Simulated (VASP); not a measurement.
# Si (Fd-3m) in VASP: a series of runs

The runs below take Si through single point, with r2SCAN.

Everything below comes from runs of VASP 6.6.1. Logs are shortened: lines on timing, memory, paths and dates and some standing lists are left out, and cuts for length are marked.

**1. The cell of the first run**

The structure is cubic, space group Fd-3m (No. 227). Conventional cell: a = 5.433 Å, b = 5.433 Å, c = 5.433 Å, α = 90.00°, β = 90.00°, γ = 90.00°. Si (site symmetry -43m) has 4 Si at 2.35 Å within 3.1 Å.

**2. Single point, r2SCAN**

POSCAR

```
Si
1.0
    0.0000000000      2.7167456234      2.7167456234
    2.7167456234      0.0000000000      2.7167456234
    2.7167456234      2.7167456234      0.0000000000
Si
2
Direct
    0.0000000000      0.0000000000      0.0000000000
    0.2500000000      0.2500000000      0.2500000000
```

INCAR.step1

```
SYSTEM = Si
PREC = Accurate
ENCUT = 550
ISMEAR = -1
SIGMA = 0.1
LREAL = .False.
LASPH = .True.
NELM = 120
NBANDS = 11
GGA = PE
ALGO = Normal
EDIFF = 1E-5
LWAVE = .True.
LCHARG = .False.
GGA_COMPAT = .False.
```

INCAR.step2

```
SYSTEM = Si
PREC = Accurate
ENCUT = 550
EDIFF = 1E-6
ISMEAR = -1
SIGMA = 0.1
LREAL = .False.
LASPH = .True.
NELM = 120
ALGO = Normal
ISIF = 2
LWAVE = .False.
LCHARG = .False.
METAGGA = R2SCAN
LMIXTAU = .True.
NBANDS = 11
ISTART = 1
GGA_COMPAT = .False.
```

KPOINTS

```
Automatic mesh
0
Gamma
  11 11 11
  0 0 0
```

Potentials or basis: VASP PAW PBE potentials, release 64 (Si).

Run with:

```console
cat potpaw_PBE.64/Si/POTCAR > POTCAR
cp INCAR.step1 INCAR
mpirun -np 1 vasp_std > vasp.out
cp INCAR.step2 INCAR
mpirun -np 1 vasp_std > vasp.out
```

OUTCAR:

```text
SYSTEM = Si
   PREC = Accurate
   ENCUT = 550
   EDIFF = 1E-6
   ISMEAR = -1
   LREAL = .False.
   LASPH = .True.
   NELM = 120
   ISIF = 2
   METAGGA = R2SCAN
   ISTART = 1

 ion  position               nearest neighbor table
   1  0.000  0.000  0.000-   2 2.35   2 2.35   2 2.35   2 2.35
   2  0.250  0.250  0.250-   1 2.35   1 2.35   1 2.35   1 2.35

  LATTYP: Found a face centered cubic cell.
 ALAT       =     5.4334912468

  Lattice vectors:

 A1 = (   0.0000000000,   2.7167456234,   2.7167456234)
 A2 = (   2.7167456234,   0.0000000000,   2.7167456234)
 A3 = (   2.7167456234,   2.7167456234,   0.0000000000)

Analysis of symmetry for initial positions (statically):
=====================================================================
 Subroutine PRICEL returns:
 Original cell was already a primitive cell.

 Routine SETGRP: Setting up the symmetry group for a
 face centered cubic supercell.

 Subroutine GETGRP returns: Found 48 space group operations
 (whereof 24 operations were pure point group operations)
 out of a pool of 48 trial point group operations.

The static configuration has the point symmetry T_d .
 The point group associated with its full space group is O_h .

Analysis of symmetry for dynamics (positions and initial velocities):
=====================================================================
 Subroutine PRICEL returns:
 Original cell was already a primitive cell.

 Routine SETGRP: Setting up the symmetry group for a
 face centered cubic supercell.

 Subroutine GETGRP returns: Found 48 space group operations
 (whereof 24 operations were pure point group operations)
 out of a pool of 48 trial point group operations.

The dynamic configuration has the point symmetry T_d .
 The point group associated with its full space group is O_h .

 Subroutine INISYM returns: Found 48 space group operations
 (whereof 24 operations are pure point group operations),
 and found     1 'primitive' translations

----------------------------------------------------------------------------------------

                                     Primitive cell

  volume of cell :      40.1030

  direct lattice vectors                    reciprocal lattice vectors
     0.000000000  2.716745623  2.716745623    -0.184043731  0.184043731  0.184043731
     2.716745623  0.000000000  2.716745623     0.184043731 -0.184043731  0.184043731
     2.716745623  2.716745623  0.000000000     0.184043731  0.184043731 -0.184043731

  length of vectors
     3.842058506  3.842058506  3.842058506     0.318773092  0.318773092  0.318773092

  position of ions in fractional coordinates (direct lattice)
     0.000000000  0.000000000  0.000000000
     0.250000000  0.250000000  0.250000000

  ion indices of the primitive-cell ions
   primitive index   ion index
                 1           1
                 2           2

----------------------------------------------------------------------------------------

 KPOINTS: Automatic mesh

Automatic generation of k-mesh.
 Grid dimensions read from file:
 generate k-points for:   11   11   11

 Generating k-lattice:

  Cartesian coordinates                     Fractional coordinates (reciprocal lattice)
    -0.016731248  0.016731248  0.016731248     0.090909091  0.000000000  0.000000000
     0.016731248 -0.016731248  0.016731248     0.000000000  0.090909091  0.000000000
     0.016731248  0.016731248 -0.016731248     0.000000000  0.000000000  0.090909091

  Length of vectors
     0.028979372  0.028979372  0.028979372

  Shift w.r.t. Gamma in fractional coordinates (k-lattice)
     0.000000000  0.000000000  0.000000000

 Subroutine IBZKPT returns following result:
 ===========================================

 Found     56 irreducible k-points:

 Following reciprocal coordinates:
            Coordinates               Weight
  0.000000  0.000000  0.000000      1.000000
  0.090909  0.000000  0.000000      8.000000
  0.181818  0.000000  0.000000      8.000000
  0.272727  0.000000  0.000000      8.000000
  0.363636  0.000000  0.000000      8.000000
  0.454545  0.000000  0.000000      8.000000
[... 16 lines left out ...]
 -0.272727  0.181818  0.000000     24.000000
 -0.181818  0.181818  0.000000     12.000000
 [... further k-points ...]
   k-points           NKPTS =     56   k-points in BZ     NKDIM =     56   number of bands    NBANDS=     11
   number of dos      NEDOS =    301   number of ions     NIONS =      2
   total plane-waves  NPLWV =  27000
   dimension x,y,z NGX =    30 NGY =   30 NGZ =   30
   dimension x,y,z NGXF=    60 NGYF=   60 NGZF=   60
   ions per type =               2
   NGX,Y,Z   is equivalent  to a cutoff of  12.98, 12.98, 12.98 a.u.
   NGXF,Y,Z  is equivalent  to a cutoff of  25.96, 25.96, 25.96 a.u.
 SYSTEM =  Si
   PREC   = accura    normal or accurate (medium, high low for compatibility)
   ISTART =      1    job   : 0-new  1-cont  2-samecut
   ICHARG =      0    charge: 1-file 2-atom 10-const
[... 58 lines left out ...]
 fundamental gap:      0.8032357394
 Fermi energy:         6.0981937173

 k-point     1 :       0.0000    0.0000    0.0000
  band No.  band energies     occupation
      1      -6.7932      2.00000
      2       5.7219      1.95460
      3       5.7219      1.95460
      4       5.7219      1.95460
      5       8.4798      0.00000
      6       8.4798      0.00000
      7       8.4798      0.00000
      8       9.6922      0.00000
      9      13.8479      0.00000
     10      13.8479      0.00000
     11      14.4190      0.00000

 k-point     2 :       0.0909    0.0000    0.0000
  band No.  band energies     occupation
      1      -6.6794      2.00000
      2       4.7193      2.00000
      3       5.5451      1.99211
      4       5.5451      1.99211
      5       8.5831      0.00000
      6       8.7411      0.00000
      7       8.7411      0.00000
      8      10.4260      0.00000
      9      13.5428      0.00000
     10      13.5428      0.00000
     11      14.8733      0.00000

 k-point     3 :       0.1818    0.0000    0.0000
  band No.  band energies     occupation
      1      -6.3424      2.00000
      2       2.9733      2.00000
      3       5.1838      1.99979
      4       5.1838      1.99979
      5       8.3370      0.00000
      6       9.2441      0.00000
      7       9.2441      0.00000
      8      12.0345      0.00000
      9      13.1927      0.00000
     10      13.1927      0.00000
     11      15.5970      0.00000

 k-point     4 :       0.2727    0.0000    0.0000
  band No.  band energies     occupation
      1      -5.7995      2.00000
      2       1.2325      2.00000
      3       4.8395      1.99999
      4       4.8395      1.99999
      5       8.0083      0.00000
      6       9.5078      0.00000
      7       9.5078      0.00000
      8      13.5125      0.00000
      9      13.5125      0.00000
     10      13.6353      0.00000
     11      15.3552      0.00000

 k-point     5 :       0.3636    0.0000    0.0000
  band No.  band energies     occupation
      1      -5.1047      2.00000
      2      -0.2983      2.00000
      3       4.5925      2.00000
      4       4.5925      2.00000
      5       7.7531      0.00000
      6       9.4432      0.00000
      7       9.4432      0.00000
      8      14.2346      0.00000
      9      14.6427      0.00000
     10      14.6427      0.00000
     11      16.0033      0.00000
[... 211 lines left out ...]
 k-point    21 :      -0.4545    0.1818    0.0000
  band No.  band energies     occupation
      1      -3.9543      2.00000
      2      -1.3612      2.00000
      3       2.5108      2.00000
      4       3.8516      2.00000
      5       8.0106      0.00000
      6      10.4329      0.00000
      7      10.7417      0.00000
      8      13.1350      0.00000
      9      15.4845      0.00000
     10      15.8390      0.00000
     11      18.0168      0.00000

 k-point    22 :      -0.3636    0.1818    0.0000
  band No.  band energies     occupation
      1      -4.2551      2.00000
      2      -0.9270      2.00000
      3       2.3474      2.00000
      4       4.1450      2.00000
      5       8.2830      0.00000
      6      10.4155      0.00000
      7      10.5072      0.00000
      8      14.0013      0.00000
      9      14.0614      0.00000
     10      15.0120      0.00000
     11      17.8657      0.00000

 k-point    23 :      -0.2727    0.1818    0.0000
  band No.  band energies     occupation
      1      -4.9628      2.00000
      2       0.2523      2.00000
      3       2.4278      2.00000
      4       4.5543      2.00000
      5       8.6758      0.00000
      6      10.2562      0.00000
      7      10.4516      0.00000
      8      12.6111      0.00000
      9      12.6601      0.00000
     10      16.5625      0.00000
     11      18.4437      0.00000

 k-point    24 :      -0.1818    0.1818    0.0000
  band No.  band energies     occupation
      1      -5.6121      2.00000
      2       1.5101      2.00000
      3       2.9273      2.00000
      4       4.9923      1.99997
      5       9.0303      0.00000
      6       9.7385      0.00000
      7      10.1127      0.00000
      8      11.8959      0.00000
      9      12.1906      0.00000
     10      16.4264      0.00000
     11      17.1573      0.00000

 [... further k-points ...]
[... 5 lines left out ...]
  --------------------------------------------------------------------------------------
  -------------------------------------------------------------------------------------
  Total        0.0849404      0.0849404      0.0849404      0.0000000      0.0000000      0.0000000
  in kB        3.3934997      3.3934997      3.3934997      0.0000000      0.0000000      0.0000000
  external PRESSURE =       3.3934997 kB  Pullay stress =       0.0000000 kB

 VOLUME and BASIS-vectors are now :
 -----------------------------------------------------------------------------
  energy-cutoff  :      550.00
  volume of cell :       40.10
      direct lattice vectors                 reciprocal lattice vectors
     0.000000000  2.716745623  2.716745623    -0.184043731  0.184043731  0.184043731
     2.716745623  0.000000000  2.716745623     0.184043731 -0.184043731  0.184043731
     2.716745623  2.716745623  0.000000000     0.184043731  0.184043731 -0.184043731

 POSITION                                       TOTAL-FORCE (eV/Angst)
 -----------------------------------------------------------------------------------
      0.00000      0.00000      0.00000        -0.000000     -0.000000     -0.000000
      1.35837      1.35837      1.35837         0.000000      0.000000      0.000000
 -----------------------------------------------------------------------------------
    total drift:                               -0.000000     -0.000000     -0.000000

  FREE ENERGIE OF THE ION-ELECTRON SYSTEM (eV)
  ---------------------------------------------------
  free  energy   TOTEN  =       -17.5499652030 eV

  energy  without entropy=      -17.5495946098  energy(sigma->0) =      -17.54977991
```

It took 43 s on 1 thread of AMD EPYC 9R45 (Zen 5), shared host; peak memory 0.14 GiB.

What came out:

```yaml
Free_energy: -17.5500 eV
Pressure: 0.3 GPa
Band_gap_on_the_k_mesh: 0.80 eV, indirect (least direct gap 2.76 eV)
```

Levels at points of the mesh, in eV from the valence-band top:
| k point | band 2 | band 3 | band 4 | band 5 | band 6 | band 7 |
| --- | --- | --- | --- | --- | --- | --- |
| (0.00, 0.00, 0.00) | 0.00 | 0.00 | 0.00 | 2.76 | 2.76 | 2.76 |

Caveat: the PAW data sets were made with another functional, which shifts forces and pressure a little.

**3. Single point, r2SCAN**

This run uses another cell than the first one, of 20.67 Å³/atom, 1.031 times its volume.

POSCAR

```
Si
1.0
    0.0000000000      2.7441893559      2.7441893559
    2.7441893559      0.0000000000      2.7441893559
    2.7441893559      2.7441893559      0.0000000000
Si
2
Direct
    0.0000000000      0.0000000000      0.0000000000
    0.2500000000      0.2500000000      0.2500000000
```

INCAR.step1

```
SYSTEM = Si
PREC = Accurate ; ENCUT = 550
ISMEAR = -1 ; SIGMA = 0.1
LREAL = .False. ; LASPH = .True.
NELM = 120 ; NBANDS = 11
GGA = PE ; ALGO = Normal
EDIFF = 1E-5 ; LWAVE = .True.
LCHARG = .False. ; GGA_COMPAT = .False.
```

INCAR.step2

```
SYSTEM = Si
PREC = Accurate ; ENCUT = 550
EDIFF = 1E-6 ; ISMEAR = -1
SIGMA = 0.1 ; LREAL = .False.
LASPH = .True. ; NELM = 120
ALGO = Normal ; ISIF = 2
LWAVE = .False. ; LCHARG = .False.
METAGGA = R2SCAN ; LMIXTAU = .True.
NBANDS = 11 ; ISTART = 1
GGA_COMPAT = .False.
```

KPOINTS

```
regular mesh
0
Gamma
  11 11 11
  0 0 0
```

Potentials or basis: VASP PAW PBE potentials, release 64 (Si).

Run with:

```console
cat potpaw_PBE.64/Si/POTCAR > POTCAR
cp INCAR.step1 INCAR
mpirun -np 1 vasp_std > vasp.out
cp INCAR.step2 INCAR
mpirun -np 1 vasp_std > vasp.out
```

Wall time 44 s (1 thread of AMD EPYC 9R45 (Zen 5), shared host); peak memory 0.14 GiB.

It converged, with:

```
Free energy            : -17.5416 eV
Pressure               : -2.5 GPa
Band gap on the k mesh : 0.86 eV, indirect (least direct gap 2.74 eV)
```

Levels at points of the mesh, in eV from the valence-band top:
```tsv
k point	band 2	band 3	band 4	band 5	band 6	band 7
(0.00, 0.00, 0.00)	0.00	0.00	0.00	2.74	2.74	2.74
```

Caveat: the PAW data sets were made with another functional, which shifts forces and pressure a little. A k mesh can miss the band edges.

**4. Single point, r2SCAN**

This run uses another cell than the first one, of 20.67 Å³/atom, 1.031 times its volume.

POSCAR is that of step 3.

INCAR.step1

```
PREC = Accurate
ENCUT = 550
ISMEAR = -1
SIGMA = 0.1
LREAL = False
LASPH = True
NELM = 120
NBANDS = 11
GGA = PE
ALGO = Normal
EDIFF = 1E-5
LWAVE = True
LCHARG = False
GGA_COMPAT = False
```

INCAR.step2

```
PREC = Accurate
ENCUT = 550
EDIFF = 1E-6
ISMEAR = -1
SIGMA = 0.1
LREAL = False
LASPH = True
NELM = 120
ALGO = Normal
ISIF = 2
LWAVE = False
LCHARG = False
METAGGA = R2SCAN
LMIXTAU = True
NBANDS = 11
ISTART = 1
GGA_COMPAT = False
```

KPOINTS

```
regular mesh
0
Gamma
  11 11 11
```

Run with:

```console
cat potpaw_PBE.64/Si/POTCAR > POTCAR
cp INCAR.step1 INCAR
mpirun -np 1 vasp_std > vasp.out
cp INCAR.step2 INCAR
mpirun -np 1 vasp_std > vasp.out
```

Run time: 45 s. Hardware: 1 thread of AMD EPYC 9R45 (Zen 5), shared host; peak memory 0.14 GiB.

Results (log left out):

```
Free energy            : -17.5416 eV
Pressure               : -2.5 GPa
Band gap on the k mesh : 0.86 eV, indirect (least direct gap 2.74 eV)
```

Levels at points of the mesh, in eV from the valence-band top:
```tsv
k point	band 2	band 3	band 4	band 5	band 6	band 7
(0.00, 0.00, 0.00)	0.00	0.00	0.00	2.74	2.74	2.74
```

Caveat: the PAW data sets were made with another functional, which shifts forces and pressure a little. A k mesh can miss the band edges.

**5. Single point, r2SCAN**

This run uses another cell than the first one, of 21.28 Å³/atom, 1.061 times its volume.

POSCAR

```
Si
1.0
    0.0000000000      2.7710948888      2.7710948888
    2.7710948888      0.0000000000      2.7710948888
    2.7710948888      2.7710948888      0.0000000000
Si
2
Direct
    0.0000000000      0.0000000000      0.0000000000
    0.2500000000      0.2500000000      0.2500000000
```

INCAR.step1

```
ALGO = Normal
EDIFF = 1E-5
ENCUT = 550
GGA = PE
GGA_COMPAT = F
ISMEAR = -1
LASPH = T
LCHARG = F
LREAL = F
LWAVE = T
NBANDS = 11
NELM = 120
PREC = Accurate
SIGMA = 0.1
```

INCAR.step2

```
ALGO = Normal
EDIFF = 1E-6
ENCUT = 550
GGA_COMPAT = F
ISIF = 2
ISMEAR = -1
ISTART = 1
LASPH = T
LCHARG = F
LMIXTAU = T
LREAL = F
LWAVE = F
METAGGA = R2SCAN
NBANDS = 11
NELM = 120
PREC = Accurate
SIGMA = 0.1
```

KPOINTS

```
k-points
0
Gamma
  11 11 11
```

Run with:

```console
cat potpaw_PBE.64/Si/POTCAR > POTCAR
cp INCAR.step1 INCAR
mpirun -np 1 vasp_std > vasp.out
cp INCAR.step2 INCAR
mpirun -np 1 vasp_std > vasp.out
```

Wall time 45 s (1 thread of AMD EPYC 9R45 (Zen 5), shared host); peak memory 0.14 GiB.

The run converged. Its results:

```
Free energy            : -17.5133 eV
Pressure               : -4.8 GPa
Band gap on the k mesh : 0.90 eV, indirect (least direct gap 2.73 eV)
```

Levels at points of the mesh, in eV from the valence-band top:
```
           k point  band 2  band 3  band 4  band 5  band 6  band 7
(0.00, 0.00, 0.00)    0.00    0.00    0.00    2.73    2.73    2.73
```

Caveat: the PAW data sets were made with another functional, which shifts forces and pressure a little. r2SCAN opens gaps a little over a GGA but as a rule still falls short of measured ones.

**6. Single point, r2SCAN**

This run uses another cell than the first one, of 21.28 Å³/atom, 1.061 times its volume.

POSCAR is that of step 5.

INCAR.step1

```
SYSTEM = Si
ALGO = Normal
EDIFF = 1E-5
ENCUT = 550
GGA = PE
GGA_COMPAT = .False.
ISMEAR = -1
LASPH = .True.
LCHARG = .False.
LREAL = .False.
LWAVE = .True.
NBANDS = 11
NELM = 120
PREC = Accurate
SIGMA = 0.1
```

INCAR.step2

```
SYSTEM = Si
ALGO = Normal
EDIFF = 1E-6
ENCUT = 550
GGA_COMPAT = .False.
ISIF = 2
ISMEAR = -1
ISTART = 1
LASPH = .True.
LCHARG = .False.
LMIXTAU = .True.
LREAL = .False.
LWAVE = .False.
METAGGA = R2SCAN
NBANDS = 11
NELM = 120
PREC = Accurate
SIGMA = 0.1
```

KPOINTS

```
k-points
0
Gamma
  11 11 11
  0 0 0
```

Potentials or basis: VASP PAW PBE potentials, release 64 (Si).

Run with:

```console
cat potpaw_PBE.64/Si/POTCAR > POTCAR
cp INCAR.step1 INCAR
mpirun -np 1 vasp_std > vasp.out
cp INCAR.step2 INCAR
mpirun -np 1 vasp_std > vasp.out
```

It took 44 s on 1 thread of AMD EPYC 9R45 (Zen 5), shared host; peak memory 0.14 GiB.

The run converged. Its results:

| Quantity | Value |
| --- | --- |
| Free energy | -17.5133 eV |
| Pressure | -4.8 GPa |
| Band gap on the k mesh | 0.90 eV, indirect (least direct gap 2.73 eV) |

Levels at points of the mesh, in eV from the valence-band top:
| k point | band 2 | band 3 | band 4 | band 5 | band 6 | band 7 |
| --- | --- | --- | --- | --- | --- | --- |
| (0.00, 0.00, 0.00) | 0.00 | 0.00 | 0.00 | 2.73 | 2.73 | 2.73 |

Caveat: the PAW data sets were made with another functional, which shifts forces and pressure a little. A k mesh can miss the band edges.

**7. The runs side by side**

| cell | gap on the mesh (eV) | pressure (GPa) |
| --- | --- | --- |
| a = 3.842 Å, angles 60.0°, 2 atoms | 0.80 | 0.3 |
| a = 3.881 Å, angles 60.0°, 2 atoms | 0.86 | -2.5 |
| a = 3.919 Å, angles 60.0°, 2 atoms | 0.90 | -4.8 |

Alike in all rows: task single point; level r2SCAN; potentials or basis VASP PAW PBE potentials, release 64 (Si); no spin polarisation; k mesh 11 × 11 × 11; cutoff (eV) 550; smearing fermi-dirac 0.1 eV.

Caveats: the PAW data sets were made with another functional, which shifts forces and pressure a little.

Total energies depend on the potentials used, so only differences within one code and one set of settings carry meaning.
